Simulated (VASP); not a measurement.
Slab: PdS2, a slab with vacuum.

```
Pd S
1.0
     3.31915    0.00000    0.00000
    -1.65958    2.87447    0.00000
     0.00000    0.00000   32.00000
Pd S
1 2
Direct
  0.00000 0.00000 0.50000
  0.33333 0.66667 0.54399
  0.66667 0.33333 0.45601
```

The cell was built by a generator and needn't be a form met in nature.

Base run:

| Property | Result |
| --- | --- |
| Program | VASP 6.6.1 |
| Functional | PBE |
| Dispersion | D3(BJ) |
| Potentials or basis | VASP PAW PBE potentials, release 64 (Pd, S) |
| Cutoff | 520 eV |
| k mesh | 9 × 9 × 1 |
| Occupations | gaussian, width 0.02 eV |
| Spin | no spin polarisation |

Its results: band gap on the k mesh 0.55 eV, indirect (least direct gap 1.00 eV); largest force 0.377 eV/Å.

The run is repeated on the same cell with these changes: k mesh from 9 × 9 × 1 to 6 × 6 × 1; occupations from gaussian, width 0.02 eV to gaussian, width 0.1 eV. What comes out?

Band gap on the k mesh 0.86 eV, indirect (least direct gap 1.12 eV); largest force 0.385 eV/Å.

A k mesh can miss the band edges.

Time and hardware: of two timed runs behind this (PBE+D3(BJ) single point; inputs of 3 atoms), the shorter took 78 s of wall time and the longer 2.1 min, on one MPI rank of Intel Xeon Platinum 8488C (Sapphire Rapids). Launch command: `mpirun -np 1 vasp_std > vasp.out`. The hosts were shared, so the times are rough.
